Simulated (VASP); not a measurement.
# GePd (Pm-3m) in VASP: a series of runs

The runs below take GePd through single point, with PBE.

All numbers are computed with VASP 6.6.1; they aren't measurements. Logs are shortened: lines on timing, memory, paths and dates and some standing lists are left out, and cuts for length are marked.

### 1 The cell of the first run

The structure is cubic, space group Pm-3m (No. 221). Conventional cell: a = 3.172 Å, b = 3.172 Å, c = 3.172 Å, α = 90.00°, β = 90.00°, γ = 90.00°. Within 3.6 Å of Ge (site symmetry m-3m) lie 8 Pd at 2.75 Å and 6 Ge at 3.17 Å. Pd (site symmetry m-3m) has 8 Ge at 2.75 Å and 6 Pd at 3.17 Å within 3.6 Å.

### 2 Single point, PBE

Input file INCAR:

```
ALGO = Normal
EDIFF = 1E-6
ENCUT = 500
GGA = PE
GGA_COMPAT = False
ISIF = 2
ISMEAR = 0
LASPH = True
LCHARG = False
LREAL = False
LWAVE = False
NBANDS = 19
NELM = 120
PREC = Accurate
SIGMA = 0.019000000000000003
```

Input file KPOINTS:

```
k-points
0
Gamma
  8 8 8
```

Input file POSCAR:

```
GePd
1.0
    3.1716700000      0.0000000000      0.0000000000
    0.0000000000      3.1716700000      0.0000000000
    0.0000000000      0.0000000000      3.1716700000
Ge Pd
1 1
Direct
    0.0000000000      0.0000000000      0.0000000000
    0.5000000000      0.5000000000      0.5000000000
```

Potentials or basis: VASP PAW PBE potentials, release 64 (Ge_d, Pd).

Command:

```
cat potpaw_PBE.64/Ge_d/POTCAR potpaw_PBE.64/Pd/POTCAR > POTCAR
mpirun -np 1 vasp_std > vasp.out
```

OUTCAR:

```text
EDIFF = 1E-6
   ENCUT = 500
   GGA = PE
   ISIF = 2
   ISMEAR = 0
   LASPH = True
   LREAL = False
   NELM = 120
   PREC = Accurate

 ion  position               nearest neighbor table
   1  0.000  0.000  0.000-   2 2.75   2 2.75   2 2.75   2 2.75   2 2.75   2 2.75   2 2.75   2 2.75

   2  0.500  0.500  0.500-   1 2.75   1 2.75   1 2.75   1 2.75   1 2.75   1 2.75   1 2.75   1 2.75

  LATTYP: Found a simple cubic cell.
 ALAT       =     3.1716700000

  Lattice vectors:

 A1 = (   3.1716700000,   0.0000000000,   0.0000000000)
 A2 = (   0.0000000000,   3.1716700000,   0.0000000000)
 A3 = (   0.0000000000,   0.0000000000,   3.1716700000)

Analysis of symmetry for initial positions (statically):
=====================================================================
 Subroutine PRICEL returns:
 Original cell was already a primitive cell.

 Routine SETGRP: Setting up the symmetry group for a
 simple cubic supercell.

 Subroutine GETGRP returns: Found 48 space group operations
 (whereof 48 operations were pure point group operations)
 out of a pool of 48 trial point group operations.

The static configuration has the point symmetry O_h .

Analysis of symmetry for dynamics (positions and initial velocities):
=====================================================================
 Subroutine PRICEL returns:
 Original cell was already a primitive cell.

 Routine SETGRP: Setting up the symmetry group for a
 simple cubic supercell.

 Subroutine GETGRP returns: Found 48 space group operations
 (whereof 48 operations were pure point group operations)
 out of a pool of 48 trial point group operations.

The dynamic configuration has the point symmetry O_h .

 Subroutine INISYM returns: Found 48 space group operations
 (whereof 48 operations are pure point group operations),
 and found     1 'primitive' translations

----------------------------------------------------------------------------------------

                                     Primitive cell

  volume of cell :      31.9054

  direct lattice vectors                    reciprocal lattice vectors
     3.171670000  0.000000000  0.000000000     0.315291313  0.000000000  0.000000000
     0.000000000  3.171670000  0.000000000     0.000000000  0.315291313  0.000000000
     0.000000000  0.000000000  3.171670000     0.000000000  0.000000000  0.315291313

  length of vectors
     3.171670000  3.171670000  3.171670000     0.315291313  0.315291313  0.315291313

  position of ions in fractional coordinates (direct lattice)
[... 72 lines left out ...]
   ICHARG =      2    charge: 1-file 2-atom 10-const
   ISPIN  =      1    spin polarized calculation?
   LNONCOLLINEAR =      F non collinear calculations
   LSORBIT =      F    spin-orbit coupling
   LASPH  =      T    aspherical Exc in radial PAW
   ENCUT  =  500.0 eV  36.75 Ry    6.06 a.u.   5.78  5.78  5.78*2*pi/ulx,y,z
   NELM   =    120;   NELMIN=  2; NELMDL= -5     # of ELM steps
   EDIFF  = 0.1E-05   stopping-criterion for ELM
   LREAL  =      F    real-space projection
   EDIFFG = 0.1E-04   stopping-criterion for IOM
   NSW    =      0    number of steps for IOM
   IBRION =     -1    ionic relax: 0-MD 1-quasi-New 2-CG
   NFREE  =      0    steps in history (QN), initial steepest desc. (CG)
   ISIF   =      2    stress and relaxation
   ISYM   =      2    0-nonsym 1-usesym 2-fastsym
   POTIM  = 0.5000    time-step for ionic-motion
   TEBEG  =    0.0;   TEEND  =   0.0 temperature during run
   PSTRESS=    0.0 pullay stress
   NELECT =      24.0000    total number of electrons
   NUPDOWN=      -1.0000    fix difference up-down
   EMIN   =  10.00;   EMAX   =-10.00  energy-range for DOS
   EFERMI =   0.00;   METHOD = LEGACY
   ISMEAR =     0;   SIGMA  =   0.02  broadening in eV -4-tet -1-fermi 0-gaus
   EFERMI_NEDOS =   21; number of points for ismear=-14 and -15
   IALGO  =     38    algorithm
   IMIX   =      4    mixing-type and parameters
     AMIX     =   0.40;   BMIX     =  1.00
     AMIX_MAG =   1.60;   BMIX_MAG =  1.00
  volume/ion in A,a.u.               =      15.95       107.65
  Fermi-wavevector in a.u.,A,eV,Ry     =   1.488872  2.813559 30.160561  2.216739
  Thomas-Fermi vector in A             =   2.601852
   LORBIT       =      0    0 simple, 1 ext, 2 COOP (PROOUT), +10 PAW based schemes
   GGA     = PE    functional components
   LHFCALC =     F    Hartree Fock is set to
   AEXX    =    0.0000 exact exchange contribution
   IVDW    =     0    specifies the selected vdW correction
   LEPSILON=     F    determine dielectric tensor
   LRPA    =     F    only Hartree local field effects (RPA)
 non-spin polarized calculation
 Gauss-broadening in eV      SIGMA  =   0.02
  energy-cutoff  :      500.00
  volume of cell :       31.91
 maximum number of plane-waves:       840
 NGX is ok and might be reduce to    24
   NGX = 11   NGY = 11   NGZ = 11

 number of electron      24.0000005 magnetization

 Free energy of the ion-electron system (eV)
  ---------------------------------------------------
  ext. energy  EPLUGINS =         0.00000000
  ---------------------------------------------------
  free energy    TOTEN  =       -10.23970491 eV

  energy without entropy =      -10.23950478  energy(sigma->0) =      -10.23960485

 E-fermi :   9.0517     XC(G=0): -12.4300

 val. band max:        8.9232102847   @ k =   0.5000   0.3750   0.1250
 cond. band min:       9.0607216941   @ k =   0.2500   0.2500   0.0000
 fundamental gap:      0.1375114094
 Fermi energy:         9.0516599047

 k-point     1 :       0.0000    0.0000    0.0000
  band No.  band energies     occupation
      1     -15.7349      2.00000
      2     -15.7349      2.00000
      3     -15.6836      2.00000
      4     -15.6836      2.00000
      5     -15.6836      2.00000
      6      -2.9836      2.00000
[... 505 lines left out ...]
      6       0.4746      2.00000
[... 11 lines left out ...]
     18      23.3019      0.00000
     19      23.6313      0.00000

 [... further k-points ...]
[... 5 lines left out ...]
  --------------------------------------------------------------------------------------
  -------------------------------------------------------------------------------------
  Total        0.0920564      0.0920564      0.0920564      0.0000000      0.0000000      0.0000000
  in kB        4.6227526      4.6227526      4.6227526      0.0000000      0.0000000      0.0000000
  external PRESSURE =       4.6227526 kB  Pullay stress =       0.0000000 kB

 VOLUME and BASIS-vectors are now :
 -----------------------------------------------------------------------------
  energy-cutoff  :      500.00
  volume of cell :       31.91
      direct lattice vectors                 reciprocal lattice vectors
     3.171670000  0.000000000  0.000000000     0.315291313  0.000000000  0.000000000
     0.000000000  3.171670000  0.000000000     0.000000000  0.315291313  0.000000000
     0.000000000  0.000000000  3.171670000     0.000000000  0.000000000  0.315291313

 POSITION                                       TOTAL-FORCE (eV/Angst)
 -----------------------------------------------------------------------------------
      0.00000      0.00000      0.00000         0.000000      0.000000      0.000000
      1.58584      1.58584      1.58584         0.000000      0.000000      0.000000
 -----------------------------------------------------------------------------------
    total drift:                                0.000000      0.000000     -0.000000

  FREE ENERGIE OF THE ION-ELECTRON SYSTEM (eV)
  ---------------------------------------------------
  free  energy   TOTEN  =       -10.2397049095 eV

  energy  without entropy=      -10.2395047843  energy(sigma->0) =      -10.23960485
```

OSZICAR:

```text
N       E                     dE             d eps       ncg     rms          rms(c)
DAV:   1     0.144135724607E+03    0.14414E+03   -0.12104E+04  1576   0.304E+03
DAV:   2     0.334709206159E+01   -0.14079E+03   -0.13513E+03  1350   0.502E+02
DAV:   3    -0.101805567649E+02   -0.13528E+02   -0.13414E+02  1467   0.995E+01
DAV:   4    -0.104538382449E+02   -0.27328E+00   -0.27313E+00  1495   0.138E+01
DAV:   5    -0.104594539225E+02   -0.56157E-02   -0.56154E-02  1517   0.222E+00    0.661E+00
DAV:   6    -0.102922617062E+02    0.16719E+00   -0.13726E+00  1444   0.789E+00    0.363E+00
DAV:   7    -0.102503773597E+02    0.41884E-01   -0.16819E-01  1624   0.392E+00    0.222E+00
DAV:   8    -0.102400491178E+02    0.10328E-01   -0.22875E-02  1617   0.133E+00    0.204E-01
DAV:   9    -0.102397468282E+02    0.30229E-03   -0.89640E-04  1736   0.454E-01    0.115E-01
DAV:  10    -0.102397023772E+02    0.44451E-04   -0.25226E-04  1787   0.268E-01    0.283E-02
DAV:  11    -0.102397040527E+02   -0.16755E-05   -0.16631E-05  1542   0.339E-02    0.494E-03
DAV:  12    -0.102397049095E+02   -0.85685E-06   -0.11317E-06  1033   0.103E-02
   1 F= -.10239705E+02 E0= -.10239605E+02  d E =-.200125E-03
```

stdout:

```text
POSCAR found type information on POSCAR GePd
 POSCAR found :  2 types and       2 ions
 scaLAPACK will be used
 LDA part: xc-table for (Slater+PW92), standard interpolation
 POSCAR, INCAR and KPOINTS ok, starting setup
 FFT: planning ... GRIDC
 FFT: planning ... GRID_SOFT
 FFT: planning ... GRID
 WAVECAR not read
 entering main loop
```

Run time: 5.8 s. Hardware: 1 thread of Intel Xeon 6975P-C (Granite Rapids), shared host; peak memory 0.14 GiB.

Results:

```
Free energy            : -10.2397 eV
Pressure               : 0.5 GPa
Band gap on the k mesh : zero (band 12 reaches 12.13 eV, above the bottom of band 13 at 8.16 eV)
```

(Continued in part 2 of 2.)
